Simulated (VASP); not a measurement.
# KAgBr2 (CuAu-ordered zincblende type (invented)) (P-4m2) in VASP: single point with LDA

Aim: the single point of KAgBr2 (CuAu-ordered zincblende type (invented)) with LDA.

Program: VASP 6.6.1. These are calculated values, not measurements. Logs are shortened: lines on timing, memory, paths and dates and some standing lists are left out, and cuts for length are marked.

## (1) The cell of the first run

It takes space group P-4m2 (No. 115, tetragonal). Conventional cell: a = 4.946 Å, b = 4.946 Å, c = 6.472 Å, α = 90.00°, β = 90.00°, γ = 90.00°. Within 4.2 Å of K (site symmetry -4m2) lie 4 Br at 3.18 Å. Ag (site symmetry -4m2) has 4 Br at 2.76 Å within 3.6 Å. Within 3.6 Å of Br (site symmetry 2mm) lie 2 Ag at 2.76 Å and 2 K at 3.18 Å.

## (2) Single point, LDA

The input, INCAR:

```
SYSTEM = KAgBr2
PREC = Accurate
ENCUT = 520
EDIFF = 1E-6
ISMEAR = 0
SIGMA = 0.01
LREAL = .False.
LASPH = .True.
NELM = 100
ALGO = Normal
ISIF = 2
LWAVE = .False.
LCHARG = .True.
LELF = .True.
LVHAR = .True.
NBANDS = 25
```

The input, KPOINTS:

```
Automatic mesh
0
Gamma
  6 6 4
  0 0 0
```

The input, POSCAR:

```
KAgBr2
1.0
    4.9458713143      0.0000000000      0.0000000000
    0.0000000000      4.9458713143      0.0000000000
    0.0000000000      0.0000000000      6.4721553408
K Ag Br
1 1 2
Direct
    0.0000000000      0.0000000000      0.0000000000
    0.5000000000      0.5000000000      0.5000000000
    0.0000000000      0.5000000000      0.3096378919
    0.5000000000      0.0000000000      0.6903621081
```

Potentials or basis: VASP PAW LDA potentials, release 64 (K_sv, Ag, Br).

The run is started by

```console
> cat potpaw_LDA.64/K_sv/POTCAR potpaw_LDA.64/Ag/POTCAR potpaw_LDA.64/Br/POTCAR > POTCAR
> mpirun -np 1 vasp_std > vasp.out
```

OUTCAR:

```text
SYSTEM = KAgBr2
   PREC = Accurate
   ENCUT = 520
   EDIFF = 1E-6
   ISMEAR = 0
   LREAL = .False.
   LASPH = .True.
   NELM = 100
   ISIF = 2

 ion  position               nearest neighbor table
   1  0.000  0.000  0.000-   3 3.18   4 3.18   3 3.18   4 3.18
   2  0.500  0.500  0.500-   3 2.76   4 2.76   4 2.76   3 2.76
   3  0.000  0.500  0.310-   2 2.76   2 2.76   1 3.18   1 3.18
   4  0.500  0.000  0.690-   2 2.76   2 2.76   1 3.18   1 3.18

  LATTYP: Found a simple tetragonal cell.
 ALAT       =     4.9458713143
 C/A-ratio  =     1.3085976018

  Lattice vectors:

 A1 = (   4.9458713143,   0.0000000000,   0.0000000000)
 A2 = (   0.0000000000,   4.9458713143,   0.0000000000)
 A3 = (   0.0000000000,   0.0000000000,   6.4721553408)

Analysis of symmetry for initial positions (statically):
=====================================================================
 Subroutine PRICEL returns:
 Original cell was already a primitive cell.

 Routine SETGRP: Setting up the symmetry group for a
 simple tetragonal supercell.

 Subroutine GETGRP returns: Found  8 space group operations
 (whereof  8 operations were pure point group operations)
 out of a pool of 16 trial point group operations.

The static configuration has the point symmetry D_2d.

Analysis of symmetry for dynamics (positions and initial velocities):
=====================================================================
 Subroutine PRICEL returns:
 Original cell was already a primitive cell.

 Routine SETGRP: Setting up the symmetry group for a
 simple tetragonal supercell.

 Subroutine GETGRP returns: Found  8 space group operations
 (whereof  8 operations were pure point group operations)
 out of a pool of 16 trial point group operations.

The dynamic configuration has the point symmetry D_2d.

 Subroutine INISYM returns: Found  8 space group operations
 (whereof  8 operations are pure point group operations),
 and found     1 'primitive' translations

----------------------------------------------------------------------------------------

                                     Primitive cell

  volume of cell :     158.3196

  direct lattice vectors                    reciprocal lattice vectors
     4.945871314  0.000000000  0.000000000     0.202188843  0.000000000  0.000000000
     0.000000000  4.945871314  0.000000000     0.000000000  0.202188843  0.000000000
     0.000000000  0.000000000  6.472155341     0.000000000  0.000000000  0.154508034

  length of vectors
     4.945871314  4.945871314  6.472155341     0.202188843  0.202188843  0.154508034

  position of ions in fractional coordinates (direct lattice)
     0.000000000  0.000000000  0.000000000
     0.500000000  0.500000000  0.500000000
     0.000000000  0.500000000  0.309637892
     0.500000000  0.000000000  0.690362108

  ion indices of the primitive-cell ions
   primitive index   ion index
                 1           1
                 2           2
                 3           3
                 4           4

----------------------------------------------------------------------------------------

 KPOINTS: Automatic mesh

Automatic generation of k-mesh.
 Grid dimensions read from file:
 generate k-points for:    6    6    4

 Generating k-lattice:

  Cartesian coordinates                     Fractional coordinates (reciprocal lattice)
     0.033698141  0.000000000  0.000000000     0.166666667  0.000000000  0.000000000
     0.000000000  0.033698141  0.000000000     0.000000000  0.166666667  0.000000000
     0.000000000  0.000000000  0.038627009     0.000000000  0.000000000  0.250000000

  Length of vectors
     0.033698141  0.033698141  0.038627009

  Shift w.r.t. Gamma in fractional coordinates (k-lattice)
     0.000000000  0.000000000  0.000000000

 Subroutine IBZKPT returns following result:
 ===========================================

 Found     30 irreducible k-points:

 Following reciprocal coordinates:
            Coordinates               Weight
  0.000000  0.000000  0.000000      1.000000
  0.166667  0.000000  0.000000      4.000000
  0.333333  0.000000  0.000000      4.000000
  0.500000  0.000000  0.000000      2.000000
  0.166667  0.166667  0.000000      4.000000
  0.333333  0.166667  0.000000      8.000000
[... 16 lines left out ...]
  0.333333  0.000000  0.500000      4.000000
  0.500000  0.000000  0.500000      2.000000
 [... further k-points ...]
   k-points           NKPTS =     30   k-points in BZ     NKDIM =     30   number of bands    NBANDS=     25
   number of dos      NEDOS =    301   number of ions     NIONS =      4
   total plane-waves  NPLWV =  76800
   dimension x,y,z NGX =    40 NGY =   40 NGZ =   48
   dimension x,y,z NGXF=    80 NGYF=   80 NGZF=   96
   ions per type =               1   1   2
   NGX,Y,Z   is equivalent  to a cutoff of  13.45, 13.45, 12.33 a.u.
   NGXF,Y,Z  is equivalent  to a cutoff of  26.89, 26.89, 24.66 a.u.
 SYSTEM =  KAgBr2
   PREC   = accura    normal or accurate (medium, high low for compatibility)
   ISTART =      0    job   : 0-new  1-cont  2-samecut
   ICHARG =      2    charge: 1-file 2-atom 10-const
   ISPIN  =      1    spin polarized calculation?
   LNONCOLLINEAR =      F non collinear calculations
   LSORBIT =      F    spin-orbit coupling
   LASPH  =      T    aspherical Exc in radial PAW
   ENCUT  =  520.0 eV  38.22 Ry    6.18 a.u.   9.20  9.20 12.03*2*pi/ulx,y,z
   NELM   =    100;   NELMIN=  2; NELMDL= -5     # of ELM steps
   EDIFF  = 0.1E-05   stopping-criterion for ELM
   LREAL  =      F    real-space projection
   EDIFFG = 0.1E-04   stopping-criterion for IOM
   NSW    =      0    number of steps for IOM
   IBRION =     -1    ionic relax: 0-MD 1-quasi-New 2-CG
   NFREE  =      0    steps in history (QN), initial steepest desc. (CG)
   ISIF   =      2    stress and relaxation
   ISYM   =      2    0-nonsym 1-usesym 2-fastsym
   POTIM  = 0.5000    time-step for ionic-motion
   TEBEG  =    0.0;   TEEND  =   0.0 temperature during run
   PSTRESS=    0.0 pullay stress
   NELECT =      34.0000    total number of electrons
   NUPDOWN=      -1.0000    fix difference up-down
   EMIN   =  10.00;   EMAX   =-10.00  energy-range for DOS
   EFERMI =   0.00;   METHOD = LEGACY
   ISMEAR =     0;   SIGMA  =   0.01  broadening in eV -4-tet -1-fermi 0-gaus
   EFERMI_NEDOS =   21; number of points for ismear=-14 and -15
   IALGO  =     38    algorithm
   IMIX   =      4    mixing-type and parameters
     AMIX     =   0.40;   BMIX     =  1.00
     AMIX_MAG =   1.60;   BMIX_MAG =  1.00
  volume/ion in A,a.u.               =      39.58       267.10
  Fermi-wavevector in a.u.,A,eV,Ry     =   0.980369  1.852629 13.076880  0.961124
  Thomas-Fermi vector in A             =   2.111294
   LORBIT       =      0    0 simple, 1 ext, 2 COOP (PROOUT), +10 PAW based schemes
   GGA     = CA    functional components
   LHFCALC =     F    Hartree Fock is set to
   AEXX    =    0.0000 exact exchange contribution
   IVDW    =     0    specifies the selected vdW correction
   LEPSILON=     F    determine dielectric tensor
   LRPA    =     F    only Hartree local field effects (RPA)
 non-spin polarized calculation
 Gauss-broadening in eV      SIGMA  =   0.01
  energy-cutoff  :      520.00
  volume of cell :      158.32
 maximum number of plane-waves:      4296
 NGX is ok and might be reduce to    40
   NGX = 19   NGY = 19   NGZ = 25

 number of electron      33.9999998 magnetization

 Free energy of the ion-electron system (eV)
  ---------------------------------------------------
  ext. energy  EPLUGINS =         0.00000000
  ---------------------------------------------------
  free energy    TOTEN  =       -12.63710420 eV

  energy without entropy =      -12.63710420  energy(sigma->0) =      -12.63710420

 E-fermi :  -1.0718     XC(G=0):  -7.4642

 val. band max:       -1.1181785016   @ k =   0.1667   0.1667   0.0000
 cond. band min:       0.8379263807   @ k =   0.0000   0.0000   0.0000
 fundamental gap:      1.9561048823
 Fermi energy:        -1.0718035396

 k-point     1 :       0.0000    0.0000    0.0000
  band No.  band energies     occupation
      1     -29.6027      2.00000
      2     -14.5681      2.00000
      3     -14.5191      2.00000
      4     -13.3547      2.00000
      5     -13.3547      2.00000
      6     -13.1887      2.00000
[... 17 lines left out ...]
     24       7.1685      0.00000
     25       7.1687      0.00000

 k-point     2 :       0.1667    0.0000    0.0000
  band No.  band energies     occupation
      1     -29.6025      2.00000
      2     -14.5644      2.00000
      3     -14.5191      2.00000
      4     -13.3541      2.00000
      5     -13.3441      2.00000
      6     -13.1958      2.00000
[... 17 lines left out ...]
     24       7.1577      0.00000
     25       7.1868      0.00000

 k-point     3 :       0.3333    0.0000    0.0000
  band No.  band energies     occupation
      1     -29.6020      2.00000
      2     -14.5646      2.00000
      3     -14.5119      2.00000
      4     -13.3529      2.00000
      5     -13.3117      2.00000
      6     -13.2209      2.00000
[... 17 lines left out ...]
     24       6.7999      0.00000
     25       6.9489      0.00000

 k-point     4 :       0.5000    0.0000    0.0000
  band No.  band energies     occupation
      1     -29.6017      2.00000
      2     -14.5676      2.00000
      3     -14.5053      2.00000
      4     -13.3523      2.00000
      5     -13.2692      2.00000
      6     -13.2597      2.00000
[... 17 lines left out ...]
     24       6.5949      0.00000
     25       6.7948      0.00000
[... 477 lines left out ...]
 k-point    22 :       0.1667    0.0000    0.5000
  band No.  band energies     occupation
      1     -29.6024      2.00000
      2     -14.6435      2.00000
      3     -14.4331      2.00000
      4     -13.3540      2.00000
      5     -13.3428      2.00000
      6     -13.2019      2.00000
[... 17 lines left out ...]
     24       6.4082      0.00000
     25       7.3778      0.00000

 k-point    23 :       0.3333    0.0000    0.5000
  band No.  band energies     occupation
      1     -29.6020      2.00000
      2     -14.6003      2.00000
      3     -14.4741      2.00000
      4     -13.3528      2.00000
      5     -13.3100      2.00000
      6     -13.2236      2.00000
[... 17 lines left out ...]
     24       6.9000      0.00000
     25       7.0372      0.00000

 k-point    24 :       0.5000    0.0000    0.5000
  band No.  band energies     occupation
      1     -29.6017      2.00000
      2     -14.5637      2.00000
      3     -14.5096      2.00000
      4     -13.3522      2.00000
      5     -13.2746      2.00000
      6     -13.2535      2.00000
[... 17 lines left out ...]
     24       7.0162      0.00000
     25       7.0357      0.00000

 [... further k-points ...]

------------------------ aborting loop because EDIFF is reached ----------------------------------------

  FORCE on cell =-STRESS in cart. coord.  units (eV):
  Direction    XX          YY          ZZ          XY          YZ          ZX
  --------------------------------------------------------------------------------------
  -------------------------------------------------------------------------------------
  Total       -2.6607841     -2.6607841     -1.9820239      0.0000000      0.0000000      0.0000000
  in kB      -26.9268570    -26.9268570    -20.0578751      0.0000000      0.0000000      0.0000000
  external PRESSURE =     -24.6371963 kB  Pullay stress =       0.0000000 kB

 VOLUME and BASIS-vectors are now :
 -----------------------------------------------------------------------------
  energy-cutoff  :      520.00
  volume of cell :      158.32
      direct lattice vectors                 reciprocal lattice vectors
     4.945871314  0.000000000  0.000000000     0.202188843  0.000000000  0.000000000
     0.000000000  4.945871314  0.000000000     0.000000000  0.202188843  0.000000000
     0.000000000  0.000000000  6.472155341     0.000000000  0.000000000  0.154508034

 POSITION                                       TOTAL-FORCE (eV/Angst)
 -----------------------------------------------------------------------------------
      0.00000      0.00000      0.00000        -0.000000     -0.000000     -0.000000
      2.47294      2.47294      3.23608        -0.000000      0.000000     -0.000000
      0.00000      2.47294      2.00402        -0.000000      0.000000      0.204865
      2.47294      0.00000      4.46813         0.000000      0.000000     -0.204865
 -----------------------------------------------------------------------------------
    total drift:                               -0.000000      0.000000     -0.000000

  FREE ENERGIE OF THE ION-ELECTRON SYSTEM (eV)
  ---------------------------------------------------
  free  energy   TOTEN  =       -12.6371041958 eV

  energy  without entropy=      -12.6371041958  energy(sigma->0) =      -12.63710420
```

Wall time 2.1 min (1 thread of Intel Xeon Platinum 8175M at 2.50GHz (Skylake/Cascade Lake), shared host); peak memory 0.29 GiB.

Results:

| Property | Result |
| --- | --- |
| Free energy | -12.6371 eV |
| Pressure | -2.5 GPa |
| Largest force | 0.205 eV/Å |
| Band gap on the k mesh | 1.96 eV (least direct gap 2.10 eV) |

Forces in eV/Å, atoms in the order of the input:
```
K    0.000  0.000  0.000
Ag   0.000  0.000  0.000
Br   0.000  0.000  0.205
Br   0.000  0.000 -0.205
```

A k mesh can miss the band edges.
